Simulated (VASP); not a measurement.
Calculation: LDA (Ceperley-Alder, Perdew-Zunger), VASP's LDA PAW potentials (set 64) (plane waves; VASP 6.6.1).

VASP ran on this input.

**POSCAR**
```
Rb
1
   -2.6897523712     2.6897523712     2.6897523712
    2.6897523712    -2.6897523712     2.6897523712
    2.6897523712     2.6897523712    -2.6897523712
Rb
1
Direct
  1.0000000000   1.0000000000   1.0000000000
```

### INCAR
```
SYSTEM = Rb
ALGO = Normal   # blocked Davidson
EDIFF = 1E-7   # SCF stop (eV)
LORBIT = 11   # lm-projected
LASPH = .True.   # aspherical one-centre terms
SIGMA = 0.05   # width (eV)
LREAL = .False.   # projection in real space or not
LMAXMIX = 4   # l cut-off of mixed one-centre charges
PREC = Accurate
LWAVE = .False.
LCHARG = .False.
ENCUT = 520
ICHARG = 11   # fixed density
ISMEAR = 0
NELM = 100
```

### KPOINTS
```
k-points along high-symmetry lines
15
Line-mode
Reciprocal
  0.000000   0.000000   0.000000 ! GAMMA
  0.500000  -0.500000   0.500000 ! H

  0.500000  -0.500000   0.500000 ! H
  0.000000  -0.000000   0.500000 ! N

  0.000000  -0.000000   0.500000 ! N
  0.000000   0.000000   0.000000 ! GAMMA

  0.000000   0.000000   0.000000 ! GAMMA
  0.250000   0.250000   0.250000 ! P

  0.250000   0.250000   0.250000 ! P
  0.500000  -0.500000   0.500000 ! H

  0.250000   0.250000   0.250000 ! P
  0.000000  -0.000000   0.500000 ! N
```

POTCAR, in this order: Rb_sv (LDA.64 set). Program: vasp_std. Read from the step before: CHGCAR.

What VASP printed:

OSZICAR:
```
       N       E                     dE             d eps       ncg     rms          rms(c)
DAV:   1     0.441967185446E+02    0.44197E+02   -0.35775E+03  1440   0.848E+02
DAV:   2     0.990895473201E+00   -0.43206E+02   -0.42591E+02  1560   0.142E+02
DAV:   3    -0.118516115618E+01   -0.21761E+01   -0.21726E+01  2016   0.367E+01
DAV:   4    -0.124311125040E+01   -0.57950E-01   -0.57949E-01  2232   0.471E+00
DAV:   5    -0.124355644321E+01   -0.44519E-03   -0.44519E-03  2136   0.315E-01
DAV:   6    -0.124355973307E+01   -0.32899E-05   -0.32899E-05  2312   0.200E-02
DAV:   7    -0.124355974260E+01   -0.95300E-08   -0.95632E-08  2240   0.115E-03
   1 F= -.12435597E+01 E0= -.12432896E+01  d E =-.540353E-03
```

### OUTCAR
```
 val. band max:        0.4760200079   @ k =   0.1071  -0.1071   0.5000

 cond. band min:       0.5467568778   @ k =   0.0893   0.0893   0.4107



 k-point     1 :       0.0000    0.0000    0.0000
  band No.  band energies     occupation
      1     -28.5659      2.00000
      2     -12.6449      2.00000
      3     -12.6449      2.00000
      4     -12.6449      2.00000
      5      -2.0455      2.00000
      6       3.8692      0.00000
      7       3.8692      0.00000
      8       3.8692      0.00000

 k-point     2 :       0.0357   -0.0357    0.0357
  band No.  band energies     occupation
      1     -28.5656      2.00000
      2     -12.6478      2.00000
      3     -12.6462      2.00000
      4     -12.6462      2.00000
      5      -2.0101      2.00000
      6       3.8346      0.00000
      7       3.8346      0.00000
      8       3.8904      0.00000

 k-point     3 :       0.0714   -0.0714    0.0714
  band No.  band energies     occupation
      1     -28.5650      2.00000
      2     -12.6565      2.00000
      3     -12.6504      2.00000
      4     -12.6504      2.00000
      5      -1.9049      2.00000
      6       3.7438      0.00000
      7       3.7438      0.00000
      8       3.9538      0.00000

 k-point     4 :       0.1071   -0.1071    0.1071
  band No.  band energies     occupation
      1     -28.5639      2.00000
      2     -12.6696      2.00000
      3     -12.6570      2.00000
      4     -12.6570      2.00000
      5      -1.7326      2.00000
      6       3.6256      0.00000
      7       3.6256      0.00000
      8       4.0619      0.00000

 k-point     5 :       0.1429   -0.1429    0.1429
  band No.  band energies     occupation
      1     -28.5625      2.00000
      2     -12.6856      2.00000
      3     -12.6660      2.00000
      4     -12.6660      2.00000
      5      -1.4980      2.00000
      6       3.5079      0.00000
      7       3.5079      0.00000
      8       3.6399      0.00000
...
```

The density is held fixed in this step, so its total energy and stress have no physical meaning. Rb is a metal: the printed "val. band max" and "cond. band min" are only the highest filled and lowest empty levels at the sampled k-points, and the space between them is no band gap.

The compound is Rb in the bcc structure. It was relaxed first, which changed the volume by -14 %.
